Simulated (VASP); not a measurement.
# ZrRe2 with r2SCAN: from relaxation to properties, part 2 of 8

Aim: relax ZrRe2, then compute properties on the relaxed cell. The start is a computed cell from the Materials Project.

VASP 6.6.1; r2SCAN; plane waves and PAW (Zr_sv, Re).

Still holding for the runs below: The k-mesh is coarse for a metal.

So far. Step 2 (Relaxing cell and atoms (r2SCAN)): It ends with a largest force of 0.003 eV/Å and a pressure of 0.06 GPa.

### 3. Single point with fields (r2SCAN)

The relaxed cell gets a fresh self-consistent run, on a basis set for its own volume, to fix the density and to check the remaining stress.

Contents of INCAR:

```
SYSTEM = ZrRe2
PREC = Accurate
ENCUT = 400
EDIFF = 1E-06
NELM = 100
ISMEAR = 1
SIGMA = 0.2
LREAL = .FALSE.
ALGO = Normal
METAGGA = R2SCAN
LASPH = .TRUE.
NBANDS = 64
LORBIT = 11
LWAVE = .FALSE.
LCHARG = .TRUE.
ISIF = 2
LELF = .TRUE.
LVHAR = .TRUE.
```

Contents of POSCAR:

```
ZrRe2
1.0
    5.2678669738      0.0000000000      0.0000000000
   -2.6339334869      4.5621066231      0.0000000000
    0.0000000000      0.0000000000      8.6452029665
Zr Re
4 8
Direct
    0.3333333300      0.6666666700      0.4363658626
    0.6666666700      0.3333333300      0.9363658626
    0.6666666700      0.3333333300      0.5636341374
    0.3333333300      0.6666666700      0.0636341374
    0.6565673328      0.8282836614      0.7500000000
    0.3434326672      0.1717163386      0.2500000000
    0.8282836614      0.1717163386      0.2500000000
    0.1717163386      0.3434326672      0.7500000000
    0.1717163386      0.8282836614      0.7500000000
    0.8282836614      0.6565673328      0.2500000000
    0.0000000000      0.0000000000      0.5000000000
    0.0000000000      0.0000000000      0.0000000000
```

Contents of KPOINTS:

```
Automatic mesh
0
Gamma
5 5 3
0 0 0
```

PAW data sets: Zr_sv and Re (PBE family, release 64).

The run is started by

```console
mpirun -np 8 vasp_std
```

The program printed:

```text
[banner, memory and clock lines left out]
running    8 mpi-ranks, on    1 nodes
 distrk:  each k-point on    8 cores,    1 groups
 distr:  one band on    1 cores,    8 groups

 POSCAR found type information on POSCAR ZrRe
 POSCAR found :  2 types and      12 ions
 [... a notice as in an earlier step ...]

 [... a notice as in an earlier step ...]

 LDA part: xc-table for (None), standard interpolation
 POSCAR, INCAR and KPOINTS ok, starting setup
 FFT: planning ... GRIDC
 FFT: planning ... GRID_SOFT
 FFT: planning ... GRID
 WAVECAR not read
 entering main loop
       N       E                     dE             d eps       ncg     rms          rms(c)
DAV:   1     0.111299787973E+04    0.11130E+04   -0.37358E+04  2312   0.180E+03
DAV:   2    -0.274109938129E+03   -0.13871E+04   -0.13253E+04  2376   0.160E+03
DAV:   3    -0.489749360655E+03   -0.21564E+03   -0.20129E+03  2544   0.652E+02
DAV:   4    -0.532369243025E+03   -0.42620E+02   -0.40761E+02  2456   0.280E+02
DAV:   5    -0.542718033781E+03   -0.10349E+02   -0.10102E+02  2328   0.121E+02    0.781E+01
DAV:   6    -0.516204494068E+03    0.26514E+02   -0.36550E+01  2432   0.602E+01    0.303E+01
DAV:   7    -0.515974781158E+03    0.22971E+00   -0.16202E+01  2384   0.274E+01    0.121E+01
DAV:   8    -0.515628425731E+03    0.34636E+00   -0.49918E+00  2448   0.267E+01    0.308E+00
DAV:   9    -0.515724942572E+03   -0.96517E-01   -0.10082E+00  2480   0.905E+00    0.153E+00
DAV:  10    -0.515733830301E+03   -0.88877E-02   -0.22795E-01  2480   0.432E+00    0.723E-01
DAV:  11    -0.515739296919E+03   -0.54666E-02   -0.67564E-02  2488   0.286E+00    0.323E-01
DAV:  12    -0.515740568171E+03   -0.12713E-02   -0.18971E-02  2416   0.147E+00    0.156E-01
DAV:  13    -0.515741089763E+03   -0.52159E-03   -0.53166E-03  2560   0.585E-01    0.918E-02
DAV:  14    -0.515741186943E+03   -0.97180E-04   -0.16168E-03  2536   0.405E-01    0.515E-02
DAV:  15    -0.515741209880E+03   -0.22937E-04   -0.51204E-04  2408   0.207E-01    0.924E-03
DAV:  16    -0.515741224673E+03   -0.14794E-04   -0.13197E-04  1504   0.850E-02    0.876E-03
DAV:  17    -0.515741230928E+03   -0.62541E-05   -0.39808E-05  1488   0.504E-02    0.972E-03
DAV:  18    -0.515741233641E+03   -0.27137E-05   -0.12319E-05  1352   0.357E-02    0.550E-03
DAV:  19    -0.515741235790E+03   -0.21491E-05   -0.44941E-06  1312   0.262E-02    0.789E-03
DAV:  20    -0.515741235883E+03   -0.93030E-07   -0.18958E-06  1256   0.243E-02
   1 F= -.51574124E+03 E0= -.51575033E+03  d E =0.272861E-01
```

The job ended after 48 s (8 MPI ranks of Intel Xeon 6975P-C (Granite Rapids), shared host; peak memory 1.3 GiB; 5 min of CPU time).

OUTCAR, selected parts (step 3):

```text
  LATTYP: Found a hexagonal cell.
 ALAT       =     5.2678669738
 C/A-ratio  =     1.6411202123

 Found     10 irreducible k-points:

   ENCUT  =  400.0 eV  29.40 Ry    5.42 a.u.   8.59  8.59 14.10*2*pi/ulx,y,z

   NELECT =     104.0000    total number of electrons

 E-fermi :   8.5965

 k-point     1 :       0.0000    0.0000    0.0000
  band No.  band energies     occupation
    ...
     44       7.5390      2.00000
     45       7.9034      2.00001
     46       7.9034      2.00001
     47       8.3989      2.04768
     48       8.4896      1.77692
     49       8.7088      0.19626
     50       8.7088      0.19626
     51       8.8913     -0.05760
     52       8.8913     -0.05760
     53       8.8988     -0.05428
    ...

 k-point     2 :       0.2000    0.0000    0.0000
  band No.  band energies     occupation
    ...
     47       7.6866      2.00000
     48       7.8736      2.00000
     49       8.3222      2.06553
     50       8.4494      1.94337
     51       8.4901      1.77446
     52       8.7654     -0.00124
     53       8.9316     -0.03924
     54       8.9840     -0.01948
     55       9.0621     -0.00482
     56       9.0915     -0.00259
    ...

  Total        0.0972230      0.0972230      0.0585736      0.0000000      0.0000000      0.0000000
  in kB        0.7497286      0.7497286      0.4516867      0.0000000      0.0000000      0.0000000
  external PRESSURE =       0.6503813 kB  Pullay stress =       0.0000000 kB

  energy-cutoff  :      400.00
  volume of cell :      207.77
      direct lattice vectors                 reciprocal lattice vectors
     5.267866974  0.000000000  0.000000000     0.189830154  0.109598491  0.000000000
    -2.633933487  4.562106623  0.000000000     0.000000000  0.219196981  0.000000000
     0.000000000  0.000000000  8.645202966     0.000000000  0.000000000  0.115671084

 POSITION                                       TOTAL-FORCE (eV/Angst)
 -----------------------------------------------------------------------------------
     -0.00000      3.04140      3.77247        -0.000000      0.000000      0.002349
      2.63393      1.52070      8.09507        -0.000000      0.000000      0.002349
      2.63393      1.52070      4.87273        -0.000000      0.000000     -0.002349
     -0.00000      3.04140      0.55013        -0.000000      0.000000     -0.002349
      1.27707      3.77872      6.48390        -0.003530     -0.002038      0.000000
      1.35687      0.78339      2.16130         0.003530      0.002038      0.000000
      3.91100      0.78339      2.16130        -0.003530      0.002038      0.000000
      0.00000      1.56678      6.48390        -0.000000      0.004076      0.000000
     -1.27707      3.77872      6.48390         0.003530     -0.002038      0.000000
      2.63393      2.99533      2.16130         0.000000     -0.004076      0.000000
      0.00000      0.00000      4.32260        -0.000000      0.000000      0.000000
      0.00000      0.00000      0.00000        -0.000000      0.000000      0.000000
 -----------------------------------------------------------------------------------
    total drift:                                0.000031     -0.000018      0.000016

  FREE ENERGIE OF THE ION-ELECTRON SYSTEM (eV)
  ---------------------------------------------------
  free  energy   TOTEN  =      -515.7412358834 eV

  energy  without entropy=     -515.7685220046  energy(sigma->0) =     -515.75033126

 total charge
# of ion       s       p       d       tot
------------------------------------------
    1        2.187   6.017   1.475   9.679
    2        2.187   6.017   1.475   9.679
    3        2.187   6.017   1.475   9.679
    4        2.187   6.017   1.475   9.679
    5        0.660   0.659   4.817   6.137
    6        0.660   0.659   4.817   6.137
    7        0.660   0.659   4.817   6.137
    8        0.660   0.659   4.817   6.137
    9        0.660   0.659   4.817   6.137
   10        0.660   0.659   4.817   6.137
   11        0.636   0.668   4.780   6.084
   12        0.636   0.668   4.780   6.084
--------------------------------------------------
tot         13.982  29.360  44.361  87.703

[... 4 parts as in an earlier step ...]

[... 7 further parts left out ...]
```

This step gave:

```
SCF cycles              : 20
free energy (TOTEN)     : -515.7412 eV
energy at zero smearing : -515.7503 eV
pressure                : 0.06504 GPa
```

Valence electrons inside each PAW sphere by angular momentum. Sphere charges, by row:

| atom | s (e) | p (e) | d (e) | tot (e) |
| --- | --- | --- | --- | --- |
| Zr1 | 2.187 | 6.017 | 1.475 | 9.679 |
| Zr2 | 2.187 | 6.017 | 1.475 | 9.679 |
| Zr3 | 2.187 | 6.017 | 1.475 | 9.679 |
| Zr4 | 2.187 | 6.017 | 1.475 | 9.679 |
| Re5 | 0.66 | 0.659 | 4.817 | 6.137 |
| Re6 | 0.66 | 0.659 | 4.817 | 6.137 |
| Re7 | 0.66 | 0.659 | 4.817 | 6.137 |
| Re8 | 0.66 | 0.659 | 4.817 | 6.137 |
| Re9 | 0.66 | 0.659 | 4.817 | 6.137 |
| Re10 | 0.66 | 0.659 | 4.817 | 6.137 |
| Re11 | 0.636 | 0.668 | 4.78 | 6.084 |
| Re12 | 0.636 | 0.668 | 4.78 | 6.084 |

Electrostatic potential energy in the ac plane at fractional y = 0.333, with atoms of Zr and Re within 0.2 Å of it. With pseudopotentials it is smooth inside the atoms' cores, unlike the true potential.

Ten even steps from '_' (-64 eV) to '@' (2 eV), each cell a mean:
```
@@@@@@@@@@@@@@**::______==%%@@
@@@@@@@@@@@@@@**..______--%%@@
@@@@%%@@@@@@@@##--____..++%%@@
%%######%%@@@@@@##====++%%@@@@
##**++++**%%@@@@@@%%%%%%@@@@@@
**++====++##@@@@@@@@@@@@@@@@%%
##++====**%%@@@@@@@@@@@@@@@@@@
%%******##%%@@@@%%****##@@@@@@
@@%%%%%%%%@@@@%%++::..--**@@@@
@@@@@@@@@@@@@@**::______==%%@@
@@@@@@@@@@@@@@**::______--%%@@
@@@@@@@@@@@@@@##--____..++%%@@
@@@@@@@@@@@@@@@@##++==**%%@@@@
@@@@@@@@@@@@@@@@@@%%%%@@@@@@@@
@@@@@@@@@@@@@@@@@@@@@@@@@@@@@@
@@@@@@@@@@%%%%%%@@@@@@@@@@%%%%
%%@@@@@@%%######%%@@@@%%%%####
##%%@@@@%%##**####@@@@%%##****
##@@@@@@%%##**##%%@@@@%%######
%%@@@@@@@@%%##%%%%@@@@@@%%%%%%
@@@@@@@@@@@@@@@@@@@@@@@@@@@@@@
@@@@@@@@@@@@@@@@@@@@@@@@@@@@@@
@@@@@@@@@@@@@@@@%%##**##@@@@@@
@@@@@@@@@@@@@@%%++::..--**@@@@
```
Columns run along a (5.3 Å; values clipped at the 3rd and 97th percentile), rows up along c (8.6 Å). Atoms in or near the plane, at fractional coordinates: Zr at (0.67, 0.94), Zr at (0.67, 0.56), Re at (0.17, 0.75).

ELF in the ac plane at fractional y = 0.333, with atoms of Zr and Re within 0.2 Å of it. It is the smooth field of the valence electrons, not physical close to the nuclei.

Ten even steps from '0' (0.00) to '9' (0.80), each cell a mean:
```
665565239999723
666665249989723
555555227999524
333333323675224
200013432111243
200003553112554
200003452111354
211123422343233
444444326998424
665665239999723
666665249989723
655565228999513
644456413564225
654456532222246
554555544444445
345543334565433
345532234665432
345532234675432
345532234665432
345533334665432
455544444555444
654456543223456
644456522332235
554455325998314
```
Columns run along a (5.3 Å), rows up along c (8.6 Å). Atoms in or near the plane, at fractional coordinates: Zr at (0.67, 0.94), Zr at (0.67, 0.56), Re at (0.17, 0.75).

Valence density in the ac plane at fractional y = 0.333, with atoms of Zr and Re within 0.2 Å of it. It is the smooth field of the valence electrons, not physical close to the nuclei.

Values in e/Å³, 24 rows by 15 columns, each cell a mean:
```
0.2 0.2 0.2 0.2 0.2 0.2 0.2 0.6 2.2 4.5 5.1 3.6 1.3 0.3 0.2
0.2 0.3 0.3 0.3 0.2 0.2 0.2 0.7 2.6 4.9 5.5 4.0 1.5 0.4 0.2
0.3 0.4 0.4 0.4 0.3 0.2 0.2 0.5 1.6 3.4 4.0 2.6 1.0 0.3 0.2
0.4 0.6 0.7 0.7 0.5 0.3 0.2 0.3 0.6 1.2 1.4 0.9 0.4 0.2 0.3
0.5 0.8 1.0 0.9 0.7 0.4 0.3 0.2 0.2 0.3 0.3 0.2 0.2 0.2 0.3
0.7 1.0 1.2 1.1 0.9 0.5 0.3 0.2 0.2 0.1 0.1 0.2 0.2 0.2 0.4
0.6 0.9 1.1 1.0 0.8 0.5 0.3 0.2 0.2 0.2 0.2 0.2 0.2 0.2 0.3
0.4 0.7 0.9 0.8 0.6 0.3 0.2 0.2 0.3 0.6 0.7 0.5 0.3 0.2 0.3
0.3 0.4 0.5 0.5 0.4 0.3 0.2 0.4 1.1 2.3 2.8 1.8 0.7 0.3 0.2
0.2 0.3 0.3 0.3 0.3 0.2 0.2 0.6 2.2 4.5 5.1 3.6 1.3 0.3 0.2
0.2 0.2 0.3 0.3 0.2 0.2 0.2 0.7 2.6 4.9 5.5 4.0 1.5 0.4 0.2
0.2 0.2 0.2 0.2 0.2 0.2 0.2 0.5 1.6 3.3 3.9 2.6 0.9 0.3 0.2
0.2 0.2 0.2 0.2 0.2 0.2 0.2 0.2 0.5 1.0 1.2 0.8 0.3 0.2 0.2
0.2 0.2 0.2 0.2 0.2 0.2 0.2 0.2 0.2 0.3 0.3 0.3 0.2 0.2 0.2
0.3 0.2 0.2 0.2 0.2 0.3 0.3 0.3 0.2 0.2 0.2 0.2 0.3 0.3 0.3
0.3 0.3 0.2 0.3 0.3 0.3 0.4 0.4 0.3 0.3 0.3 0.3 0.4 0.4 0.4
0.4 0.3 0.3 0.3 0.4 0.5 0.6 0.6 0.5 0.4 0.4 0.4 0.6 0.6 0.6
0.6 0.4 0.3 0.3 0.4 0.7 0.8 0.8 0.6 0.5 0.5 0.5 0.7 0.8 0.7
0.5 0.3 0.3 0.3 0.4 0.6 0.7 0.7 0.6 0.5 0.5 0.5 0.6 0.7 0.7
0.4 0.3 0.3 0.3 0.3 0.4 0.5 0.5 0.4 0.4 0.4 0.4 0.4 0.5 0.5
0.3 0.2 0.2 0.2 0.3 0.3 0.3 0.3 0.3 0.3 0.3 0.3 0.3 0.3 0.3
0.2 0.2 0.2 0.2 0.2 0.2 0.2 0.2 0.2 0.2 0.2 0.2 0.2 0.2 0.2
0.2 0.2 0.2 0.2 0.2 0.2 0.2 0.2 0.3 0.5 0.6 0.4 0.3 0.2 0.2
0.2 0.2 0.2 0.2 0.2 0.2 0.2 0.3 1.0 2.1 2.5 1.6 0.6 0.2 0.2
```
Columns run along a (5.3 Å), rows up along c (8.6 Å). Atoms in or near the plane, at fractional coordinates: Zr at (0.67, 0.94), Zr at (0.67, 0.56), Re at (0.17, 0.75).

In this run the pressure is 0.07 GPa, small enough to go on.

(Part 2 of 8 ends here.)

[Lines on the potential files, build, host, timing and source positions are cut from VASP's logs without a mark.]

[Logs are printed without paths, hosts, clocks, repeated set-up lines and the standing remarks that a program may print on its own settings, such as how far it seeks lower states.]

[Hosts, paths, dates, database ids (printed as entryN), source tags and the programs' standing remarks are cut or masked in the printed files.]

[A measured line is paired with the nearest computed mode of its activity, which favours agreement.]

[In band tables of VASP the shares of atoms and orbitals are scaled to a sum of 1 inside the atoms' spheres.]
